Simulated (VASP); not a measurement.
Calculation: PBE GGA, VASP's PBE PAW potentials (set 64) (plane waves; VASP).

Input for VASP

### INCAR
```
SYSTEM = Ag2O
PREC = Accurate
ENCUT = 200
EDIFF = 1E-6
NELM = 100
ALGO = Normal
LREAL = .FALSE.
LASPH = .TRUE.
ISMEAR = 0
SIGMA = 0.136
GGA = PE
LMAXMIX = 4
LWAVE = .FALSE.
LCHARG = .FALSE.
ISIF = 3
IBRION = 2
NSW = 50
EDIFFG = -0.01
```

File POSCAR:
```
Ag2O
1.0
  4.8500210000   0.0000000000   0.0000000000
  0.0000000000   4.8500210000   0.0000000000
  0.0000000000   0.0000000000   4.8500210000
Ag O
4 2
Direct
  0.2500000000   0.2500000000   0.7500000000
  0.2500000000   0.7500000000   0.2500000000
  0.7500000000   0.7500000000   0.7500000000
  0.7500000000   0.2500000000   0.2500000000
  0.0000000000   0.0000000000   0.0000000000
  0.5000000000   0.5000000000   0.5000000000
```

**KPOINTS**
```
Automatic mesh
0
Gamma
4 4 4
0.5 0.5 0.5
```

POTCAR, in this order: Ag O (PBE.64 set). Program: vasp_std.

The resulting files:

OSZICAR:
```
...
DAV:   3    -0.238312549352E+02   -0.78173E+01   -0.77551E+01   310   0.435E+01
DAV:   4    -0.239114294560E+02   -0.80175E-01   -0.80058E-01   278   0.421E+00
DAV:   5    -0.239123834154E+02   -0.95396E-03   -0.95349E-03   303   0.463E-01    0.169E+01
DAV:   6    -0.217055407754E+02    0.22068E+01   -0.57794E+00   298   0.200E+01    0.949E+00
DAV:   7    -0.215863355873E+02    0.11921E+00   -0.35535E-01   276   0.311E+00    0.468E+00
DAV:   8    -0.215989713652E+02   -0.12636E-01   -0.19738E-01   267   0.244E+00    0.575E-01
DAV:   9    -0.215943482084E+02    0.46232E-02   -0.84410E-03   359   0.627E-01    0.275E-01
DAV:  10    -0.215940692966E+02    0.27891E-03   -0.78549E-03   285   0.488E-01    0.121E-01
DAV:  11    -0.215939862773E+02    0.83019E-04   -0.12342E-03   365   0.212E-01    0.299E-02
DAV:  12    -0.215940069126E+02   -0.20635E-04   -0.83179E-05   284   0.589E-02    0.117E-02
DAV:  13    -0.215940094112E+02   -0.24985E-05   -0.22599E-05   285   0.209E-02    0.758E-03
DAV:  14    -0.215940088817E+02    0.52952E-06   -0.47492E-06   260   0.135E-02
   1 F= -.21594009E+02 E0= -.21593558E+02  d E =-.215940E+02
       N       E                     dE             d eps       ncg     rms          rms(c)
DAV:   1    -0.790332313571E+03   -0.76874E+03   -0.24337E+04   274   0.174E+03    0.121E+03
DAV:   2     0.162820890255E+03    0.95315E+03   -0.23505E+03   280   0.506E+02    0.543E+02
DAV:   3     0.703306223923E+03    0.54049E+03   -0.77145E+02   299   0.313E+02    0.164E+02
DAV:   4     0.689625479625E+03   -0.13681E+02   -0.20200E+02   308   0.102E+02    0.941E+01
DAV:   5     0.688761367534E+03   -0.86411E+00   -0.97022E+00   324   0.262E+01    0.748E+01
DAV:   6     0.686593849244E+03   -0.21675E+01   -0.16705E+00   334   0.142E+01    0.454E+01
DAV:   7     0.685132066043E+03   -0.14618E+01   -0.23868E+00   342   0.217E+01    0.267E+01
DAV:   8     0.685064566701E+03   -0.67499E-01   -0.68291E-01   294   0.617E+00    0.223E+01
DAV:   9     0.685030573994E+03   -0.33993E-01   -0.60787E-02   350   0.273E+00    0.243E+01
DAV:  10     0.684887793624E+03   -0.14278E+00   -0.23045E-01   333   0.461E+00    0.291E+01
DAV:  11     0.684937960385E+03    0.50167E-01   -0.44038E-02   359   0.251E+00    0.216E+01
DAV:  12     0.684931754048E+03   -0.62063E-02   -0.50881E-03   335   0.969E-01    0.183E+01
DAV:  13     0.684970054565E+03    0.38301E-01   -0.20684E-02   350   0.151E+00    0.963E+00
DAV:  14     0.684982690847E+03    0.12636E-01   -0.14184E-02   334   0.992E-01    0.592E+00
DAV:  15     0.684985815984E+03    0.31251E-02   -0.18681E-03   343   0.371E-01    0.490E+00
DAV:  16     0.684991942546E+03    0.61266E-02   -0.99090E-03   374   0.118E+00    0.169E+00
DAV:  17     0.684991844792E+03   -0.97755E-04   -0.23798E-03   294   0.381E-01    0.108E+00
DAV:  18     0.684991893576E+03    0.48784E-04   -0.30898E-05   344   0.442E-02    0.739E-01
DAV:  19     0.684991945846E+03    0.52270E-04   -0.50464E-05   350   0.681E-02    0.413E-01
DAV:  20     0.684991961924E+03    0.16078E-04   -0.53104E-05   336   0.661E-02    0.148E-01
DAV:  21     0.684991960102E+03   -0.18227E-05   -0.70056E-06   319   0.210E-02    0.579E-02
DAV:  22     0.684991959799E+03   -0.30268E-06   -0.13932E-07   165   0.321E-03
   2 F= 0.68499196E+03 E0= 0.68501438E+03  d E =0.706586E+03
       N       E                     dE             d eps       ncg     rms          rms(c)
DAV:   1    -0.907240103588E+03   -0.15922E+04   -0.22534E+04   340   0.655E+02    0.192E+03
DAV:   2    -0.321284147189E+03    0.58596E+03   -0.14572E+03   273   0.206E+02    0.112E+03
DAV:   3    -0.155799382091E+03    0.16548E+03   -0.92404E+01   303   0.571E+01    0.855E+02
DAV:   4    -0.121089361656E+03    0.34710E+02   -0.14554E+03   353   0.166E+02    0.210E+02
DAV:   5    -0.435633209621E+02    0.77526E+02   -0.11041E+03   329   0.182E+02    0.130E+02
DAV:   6    -0.268860095962E+02    0.16677E+02   -0.10575E+02   282   0.488E+01    0.248E+01
DAV:   7    -0.271550143160E+02   -0.26900E+00   -0.15555E+00   269   0.592E+00    0.286E+01
DAV:   8    -0.269536805408E+02    0.20133E+00   -0.88285E-02   329   0.201E+00    0.274E+01
DAV:   9    -0.263893994399E+02    0.56428E+00   -0.15722E+00   268   0.621E+00    0.108E+01
DAV:  10    -0.264732776393E+02   -0.83878E-01   -0.10242E-01   264   0.162E+00    0.900E+00
DAV:  11    -0.263629067540E+02    0.11037E+00   -0.42055E-01   302   0.325E+00    0.348E+00
DAV:  12    -0.263554317602E+02    0.74750E-02   -0.38121E-02   280   0.170E+00    0.571E-01
DAV:  13    -0.263558010520E+02   -0.36929E-03   -0.29257E-03   294   0.287E-01    0.318E-01
DAV:  14    -0.263558383534E+02   -0.37301E-04   -0.12002E-04   276   0.542E-02    0.831E-02
DAV:  15    -0.263558324696E+02    0.58838E-05   -0.16895E-04   317   0.700E-02    0.385E-02
DAV:  16    -0.263558227242E+02    0.97455E-05   -0.96655E-05   350   0.721E-02    0.431E-02
DAV:  17    -0.263558204096E+02    0.23146E-05   -0.79374E-06   286   0.199E-02    0.137E-02
DAV:  18    -0.263558202595E+02    0.15003E-06   -0.28249E-06   199   0.104E-02
   3 F= -.26355820E+02 E0= -.26355737E+02  d E =-.476181E+01
       N       E                     dE             d eps       ncg     rms          rms(c)
DAV:   1    -0.309110824778E+02   -0.45553E+01   -0.40562E+01   283   0.473E+01    0.975E+00
DAV:   2    -0.285860339497E+02    0.23250E+01   -0.90824E+00   291   0.211E+01    0.378E+00
DAV:   3    -0.285484524550E+02    0.37581E-01   -0.13378E-01   281   0.185E+00    0.255E+00
DAV:   4    -0.285327861251E+02    0.15666E-01   -0.25610E-02   265   0.990E-01    0.316E-01
DAV:   5    -0.285324180541E+02    0.36807E-03   -0.25990E-03   273   0.339E-01    0.829E-02
DAV:   6    -0.285324375111E+02   -0.19457E-04   -0.52679E-05   309   0.454E-02    0.580E-02
DAV:   7    -0.285324691973E+02   -0.31686E-04   -0.92817E-05   280   0.493E-02    0.284E-02
DAV:   8    -0.285324638277E+02    0.53696E-05   -0.23890E-05   301   0.272E-02    0.418E-03
DAV:   9    -0.285324636315E+02    0.19621E-06   -0.17772E-06   168   0.712E-03
   4 F= -.28532464E+02 E0= -.28532452E+02  d E =-.693845E+01
       N       E                     dE             d eps       ncg     rms          rms(c)
DAV:   1    -0.467566912865E+02   -0.18224E+02   -0.26308E+02   290   0.121E+02    0.276E+01
DAV:   2    -0.313637963983E+02    0.15393E+02   -0.61789E+01   290   0.565E+01    0.911E+00
DAV:   3    -0.310972062250E+02    0.26659E+00   -0.12962E+00   298   0.621E+00    0.643E+00
DAV:   4    -0.309967452737E+02    0.10046E+00   -0.62331E-02   264   0.251E+00    0.194E+00
DAV:   5    -0.309899168090E+02    0.68285E-02   -0.35857E-02   291   0.110E+00    0.289E-01
DAV:   6    -0.309896957942E+02    0.22101E-03   -0.17454E-03   291   0.299E-01    0.154E-01
DAV:   7    -0.309898451376E+02   -0.14934E-03   -0.53180E-04   266   0.128E-01    0.571E-02
DAV:   8    -0.309898001556E+02    0.44982E-04   -0.11806E-04   340   0.782E-02    0.127E-02
DAV:   9    -0.309898021155E+02   -0.19599E-05   -0.24097E-05   276   0.295E-02    0.338E-03
DAV:  10    -0.309898024109E+02   -0.29535E-06   -0.34702E-07   151   0.368E-03
   5 F= -.30989802E+02 E0= -.30989802E+02  d E =-.939579E+01
       N       E                     dE             d eps       ncg     rms          rms(c)
DAV:   1    -0.310942189572E+02   -0.10442E+00   -0.15673E+00   282   0.974E+00    0.197E+00
DAV:   2    -0.310057654057E+02    0.88454E-01   -0.30657E-01   290   0.413E+00    0.104E+00
DAV:   3    -0.310036014959E+02    0.21639E-02   -0.67809E-03   291   0.481E-01    0.729E-01
DAV:   4    -0.310029723050E+02    0.62919E-03   -0.13116E-03   264   0.227E-01    0.809E-02
DAV:   5    -0.310029315235E+02    0.40782E-04   -0.20560E-04   283   0.116E-01    0.189E-02
DAV:   6    -0.310029334146E+02   -0.18911E-05   -0.58402E-06   273   0.161E-02    0.150E-02
DAV:   7    -0.310029351016E+02   -0.16870E-05   -0.47230E-06   198   0.107E-02    0.662E-03
DAV:   8    -0.310029349094E+02    0.19227E-06   -0.16307E-06   132   0.770E-03
   6 F= -.31002935E+02 E0= -.31002935E+02  d E =-.940893E+01
```

**OUTCAR**
```
------------------------ aborting loop because EDIFF is reached ----------------------------------------
  FORCE on cell =-STRESS in cart. coord.  units (eV):
  Direction    XX          YY          ZZ          XY          YZ          ZX
  --------------------------------------------------------------------------------------
  Total       -0.0135721     -0.0135721     -0.0135721     -0.0000000     -0.0000000      0.0000000
  in kB       -0.2613146     -0.2613146     -0.2613146     -0.0000000     -0.0000000      0.0000000
  external PRESSURE =      -0.2613146 kB  Pullay stress =       0.0000000 kB
  volume of cell :       83.21
      direct lattice vectors                 reciprocal lattice vectors
     4.365804083  0.000000000 -0.000000000     0.229052880 -0.000000000  0.000000000
     0.000000000  4.365804083  0.000000000    -0.000000000  0.229052880 -0.000000000
    -0.000000000  0.000000000  4.365804083     0.000000000 -0.000000000  0.229052880
  FREE ENERGIE OF THE ION-ELECTRON SYSTEM (eV)
  ---------------------------------------------------
  free  energy   TOTEN  =       -31.0029349094 eV

  energy  without entropy=      -31.0029349090  energy(sigma->0) =      -31.00293491

 reached required accuracy - stopping structural energy minimisation
```
(Selected blocks of OUTCAR.)

File CONTCAR:
```
Ag2O
   1.00000000000000
     4.3658040833891016    0.0000000000000000   -0.0000000000000000
     0.0000000000000000    4.3658040833891016    0.0000000000000000
    -0.0000000000000000    0.0000000000000000    4.3658040833891016
  Ag              O
     4     2
Direct
     0.2500000000000000    0.2500000000000000    0.7500000000000000
     0.2500000000000000    0.7500000000000000    0.2500000000000000
     0.7500000000000000    0.7500000000000000    0.7500000000000000
     0.7500000000000000    0.2500000000000000    0.2500000000000000
     1.0000000000000000    0.0000000000000000    0.0000000000000000
     0.5000000000000000    0.5000000000000000    0.5000000000000000
```

At this cut-off the stress carries a Pulay error, which pulls relaxed volumes low. Energy and stress use the plane-wave basis of the starting cell.

The structure comes from a computed database's Ag2O entry; how it stands against other phases isn't given here. This run relaxes it. Symmetry was kept, so distortions that lower it aren't found. The run is one of a series of settings (EDIFFG = -0.01, ENCUT = 200, IBRION = 2, ISIF = 3, NSW = 50, KPOINTS 4×4×4 Γ-centred mesh shifted by (0.5, 0.5, 0.5) against the base run), some of them coarse on purpose.
